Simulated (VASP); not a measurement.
Computed with rev-vdW-DF2, VASP's PBE PAW potentials (set 64) (plane waves; VASP).

Input for VASP

INCAR:
```
SYSTEM = Cr
PREC = Accurate; ENCUT = 520; LREAL = .False.
LASPH = .True.
EDIFF = 1E-7; NELM = 100; ALGO = Normal
LMAXMIX = 4
ISMEAR = 1; SIGMA = 0.1
GGA = MK; LUSE_VDW = .True.; AGGAC = 0.0
PARAM1 = 0.1234568; PARAM2 = 0.7114; ZAB_VDW = -1.8867
ISIF = 2
LWAVE = .False.; LCHARG = .False.
```

**KPOINTS**
```
Automatic
0
gamma
13 13 13
```

POSCAR:
```
Cr
1.0
  2.8262203421   0.0000000000   0.0000000000
  0.0000000000   2.8262203421   0.0000000000
  0.0000000000   0.0000000000   2.8262203421
Cr
2
Direct
  0.0000000000   0.0000000000   0.0000000000
  0.5000000000   0.5000000000   0.5000000000
```

POTCAR, in this order: Cr_pv (PBE.64 set). Program: vasp_std.

The resulting files:

OUTCAR:
```
 ion  position               nearest neighbor table
   1  0.000  0.000  0.000-   2 2.45   2 2.45   2 2.45   2 2.45   2 2.45   2 2.45   2 2.45   2 2.45
  LATTYP: Found a simple cubic cell.
 ALAT       =     2.8262203421
 Subroutine PRICEL returns following result:
  LATTYP: Found a body centered cubic cell.
 ALAT       =     2.8262203421
 Subroutine GETGRP returns: Found 48 space group operations
The static configuration has the point symmetry O_h .
The dynamic configuration has the point symmetry O_h .
 Subroutine INISYM returns: Found 48 space group operations
 Subroutine IBZKPT returns following result:
 Found     84 irreducible k-points:

 Following reciprocal coordinates:
            Coordinates               Weight
  0.000000  0.000000  0.000000      1.000000
  0.076923  0.000000  0.000000      6.000000
  0.153846  0.000000  0.000000      6.000000
  0.230769  0.000000  0.000000      6.000000
  0.307692  0.000000  0.000000      6.000000
  0.384615  0.000000  0.000000      6.000000
  0.461538  0.000000  0.000000      6.000000
  0.076923  0.076923  0.000000     12.000000
  0.153846  0.076923  0.000000     24.000000
  0.230769  0.076923  0.000000     24.000000
  0.307692  0.076923  0.000000     24.000000
  0.384615  0.076923  0.000000     24.000000
  0.461538  0.076923  0.000000     24.000000
  0.153846  0.153846  0.000000     12.000000
  0.230769  0.153846  0.000000     24.000000
  0.307692  0.153846  0.000000     24.000000
  0.384615  0.153846  0.000000     24.000000
  0.461538  0.153846  0.000000     24.000000
  0.230769  0.230769  0.000000     12.000000
  0.307692  0.230769  0.000000     24.000000
  0.384615  0.230769  0.000000     24.000000
  0.461538  0.230769  0.000000     24.000000
  0.307692  0.307692  0.000000     12.000000
  0.384615  0.307692  0.000000     24.000000
...
```

File OSZICAR:
```
       N       E                     dE             d eps       ncg     rms          rms(c)
DAV:   1     0.235868028922E+03    0.23587E+03   -0.14495E+04  2688   0.185E+03
DAV:   2    -0.932465687472E+01   -0.24519E+03   -0.24318E+03  2808   0.503E+02
DAV:   3    -0.170752776620E+02   -0.77506E+01   -0.76976E+01  3560   0.103E+02
DAV:   4    -0.171791404855E+02   -0.10386E+00   -0.10371E+00  3160   0.119E+01
DAV:   5    -0.171815028749E+02   -0.23624E-02   -0.23616E-02  3696   0.138E+00    0.188E+01
DAV:   6    -0.139955102629E+02    0.31860E+01   -0.18467E+01  2824   0.521E+01    0.257E+00
DAV:   7    -0.139657656949E+02    0.29745E-01   -0.16742E-01  2888   0.494E+00    0.153E+00
DAV:   8    -0.139455014918E+02    0.20264E-01   -0.20399E-02  3296   0.203E+00    0.134E-01
DAV:   9    -0.139453669039E+02    0.13459E-03   -0.20059E-03  3320   0.501E-01    0.783E-02
DAV:  10    -0.139454279331E+02   -0.61029E-04   -0.38869E-04  3224   0.253E-01    0.798E-02
DAV:  11    -0.139453536894E+02    0.74244E-04   -0.51688E-04  2824   0.279E-01    0.134E-02
DAV:  12    -0.139453533972E+02    0.29216E-06   -0.45429E-06  3464   0.228E-02    0.954E-03
DAV:  13    -0.139453538957E+02   -0.49843E-06   -0.67765E-07  3088   0.104E-02    0.781E-04
DAV:  14    -0.139453541939E+02   -0.29819E-06   -0.11985E-08  1416   0.130E-03    0.525E-04
DAV:  15    -0.139453541209E+02    0.72938E-07   -0.85631E-09  1384   0.102E-03
   1 F= -.13945354E+02 E0= -.13945501E+02  d E =0.439600E-03
```

**OUTCAR**
```
------------------------ aborting loop because EDIFF is reached ----------------------------------------
  FORCE on cell =-STRESS in cart. coord.  units (eV):
  Direction    XX          YY          ZZ          XY          YZ          ZX
  --------------------------------------------------------------------------------------
  Total        0.0503656      0.0503656      0.0503656      0.0000000      0.0000000      0.0000000
  in kB        3.5745909      3.5745909      3.5745909      0.0000000      0.0000000      0.0000000
  external PRESSURE =       3.5745909 kB  Pullay stress =       0.0000000 kB
  volume of cell :       22.57
      direct lattice vectors                 reciprocal lattice vectors
     2.826220342  0.000000000  0.000000000     0.353829454  0.000000000  0.000000000
     0.000000000  2.826220342  0.000000000     0.000000000  0.353829454  0.000000000
     0.000000000  0.000000000  2.826220342     0.000000000  0.000000000  0.353829454
 POSITION                                       TOTAL-FORCE (eV/Angst)
 -----------------------------------------------------------------------------------
      0.00000      0.00000      0.00000         0.000000      0.000000      0.000000
      1.41311      1.41311      1.41311        -0.000000     -0.000000     -0.000000
 -----------------------------------------------------------------------------------
    total drift:                                0.000000      0.000000     -0.000000
  FREE ENERGIE OF THE ION-ELECTRON SYSTEM (eV)
  ---------------------------------------------------
  free  energy   TOTEN  =       -13.9453541209 eV

  energy  without entropy=      -13.9457937208  energy(sigma->0) =      -13.94550065
```
(Selected blocks of OUTCAR.)

**OUTCAR**
```
 val. band max:       11.0977637293   @ k =   0.4615   0.0769   0.0769

 cond. band min:      11.1517099158   @ k =   0.3077   0.0769   0.0769


 Fermi energy:        11.1438033151

 k-point     1 :       0.0000    0.0000    0.0000
  band No.  band energies     occupation
      1     -32.1014      2.00000
      2     -32.1014      2.00000
      3     -32.1014      2.00000
      4     -31.4223      2.00000
      5     -31.4223      2.00000
      6     -31.4223      2.00000
      7       3.2833      2.00000
      8       6.7266      2.00000
      9       6.7266      2.00000
     10      10.2031      2.00000
     11      10.2031      2.00000
     12      10.2031      2.00000
     13      12.3316     -0.00000
     14      12.3316     -0.00000
     15      13.6692      0.00000
     16      13.6692      0.00000

 k-point     2 :       0.0769    0.0000    0.0000
  band No.  band energies     occupation
      1     -32.1021      2.00000
      2     -32.0909      2.00000
      3     -32.0909      2.00000
      4     -31.4434      2.00000
      5     -31.4315      2.00000
      6     -31.4315      2.00000
      7       3.4167      2.00000
      8       6.7954      2.00000
      9       6.8054      2.00000
     10      10.1970      2.00000
     11      10.1971      2.00000
     12      10.2483      2.00000
     13      12.2364     -0.00000
     14      12.3677     -0.00000
     15      13.4945      0.00000
     16      13.4945      0.00000

 k-point     3 :       0.1538    0.0000    0.0000
  band No.  band energies     occupation
      1     -32.1027      2.00000
      2     -32.0603      2.00000
      3     -32.0603      2.00000
      4     -31.5034      2.00000
      5     -31.4588      2.00000
      6     -31.4588      2.00000
      7       3.8070      2.00000
      8       6.9997      2.00000
      9       7.0222      2.00000
     10      10.1867      2.00000
     11      10.1867      2.00000
     12      10.3821      2.00000
     13      11.9586     -0.00000
...
```

The crystal is bcc Cr in its two-atom cubic cell, without magnetic order. It was relaxed first, which changed the volume by -5 %. The run is not spin-polarised, so no magnetic state was tried.
